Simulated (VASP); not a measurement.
Method: PBE GGA, VASP's PBE PAW potentials (set 64) (plane waves; VASP).

VASP ran on this input.

File KPOINTS:
```
K-points
0
Gamma
  6 4 1
```

**INCAR**
```
# general
SYSTEM = K(211) slab
PREC   = Normal
ENCUT  = 400   # plane-wave cut-off (eV)
LREAL  = .False.   # projection in real space or not
LASPH  = .True.   # aspherical one-centre terms

# electronic loop
EDIFF  = 1E-6
NELM   = 100   # most electronic steps
NELMIN = 4
ALGO   = Normal

# smearing
ISMEAR = 1   # Methfessel-Paxton
SIGMA  = 0.1

# functional
GGA    = PE   # PBE

# output
LWAVE  = .False.
LCHARG = .False.
LORBIT = 11
LVHAR  = .True.

# other
LDIPOL = .True.
IDIPOL = 3
DIPOL  = 0.5 0.5 0.5
```

POSCAR:
```
K(211) slab
1
    4.5726140000     0.0000000000     0.0000000000
    0.0000000000     7.4670480000     0.0000000000
    0.0000000000     0.0000000000    25.7777550000
K
5
Direct
  0.3275432594   0.5000000000   0.3336109619
  0.6731622311   0.0000000000   0.4159217438
  0.0000000000   0.5000000000   0.5000000000
  0.3268377689   0.0000000000   0.5840782562
  0.6724567406   0.5000000000   0.6663890381
```

POTCAR, in this order: K_sv (PBE.64 set). Program: vasp_std. Read from the step before: WAVECAR.

Output of the run:

File OSZICAR:
```
       N       E                     dE             d eps       ncg     rms          rms(c)
DAV:   1    -0.470362427071E+01   -0.47036E+01   -0.92501E-06  1127   0.146E-02    0.241E-03
DAV:   2    -0.470362421452E+01    0.56193E-07   -0.70382E-07   467   0.532E-03    0.133E-03
DAV:   3    -0.470362419035E+01    0.24170E-07   -0.22618E-07   333   0.319E-03    0.392E-04
DAV:   4    -0.470362419395E+01   -0.36025E-08   -0.37609E-08   333   0.117E-03
   1 F= -.47036242E+01 E0= -.47034819E+01  d E =-.426850E-03
```

**OUTCAR**
```
------------------------ aborting loop because EDIFF is reached ----------------------------------------
  FORCE on cell =-STRESS in cart. coord.  units (eV):
  Direction    XX          YY          ZZ          XY          YZ          ZX
  --------------------------------------------------------------------------------------
  Total       -0.3904526     -0.3478091     -0.1537741      0.0000000      0.0000000      0.0871770
  in kB       -0.7107557     -0.6331302     -0.2799208      0.0000000      0.0000000      0.1586916
  external PRESSURE =      -0.5412689 kB  Pullay stress =       0.0000000 kB
  volume of cell :      880.15
      direct lattice vectors                 reciprocal lattice vectors
     4.572614000  0.000000000  0.000000000     0.218693290  0.000000000  0.000000000
     0.000000000  7.467048000  0.000000000     0.000000000  0.133921732  0.000000000
     0.000000000  0.000000000 25.777755000     0.000000000  0.000000000  0.038793138
 POSITION                                       TOTAL-FORCE (eV/Angst)
 -----------------------------------------------------------------------------------
      1.49773      3.73352      8.59974        -0.023142      0.000000      0.016889
      3.07811      0.00000     10.72153         0.024830      0.000000     -0.004421
      0.00000      3.73352     12.88888         0.000000     -0.000000      0.000000
      1.49450      0.00000     15.05623        -0.024830     -0.000000      0.004421
      3.07489      3.73352     17.17801         0.023142     -0.000000     -0.016889
 -----------------------------------------------------------------------------------
    total drift:                               -0.000000     -0.000000     -0.000000
  FREE ENERGIE OF THE ION-ELECTRON SYSTEM (eV)
  ---------------------------------------------------
  free  energy   TOTEN  =        -4.7036241939 eV

  energy  without entropy=       -4.7031973437  energy(sigma->0) =       -4.70348191

 total charge

# of ion       s       p       d       tot
------------------------------------------
    1        1.983   5.545   0.003   7.532
    2        1.980   5.551   0.004   7.536
    3        1.977   5.554   0.006   7.538
    4        1.980   5.551   0.004   7.536
    5        1.983   5.545   0.003   7.532
--------------------------------------------------
tot          9.904  27.747   0.020  37.672
```
(Selected blocks of OUTCAR.)

The cell is a thin slab with vacuum, built from K (bcc): (211) face.
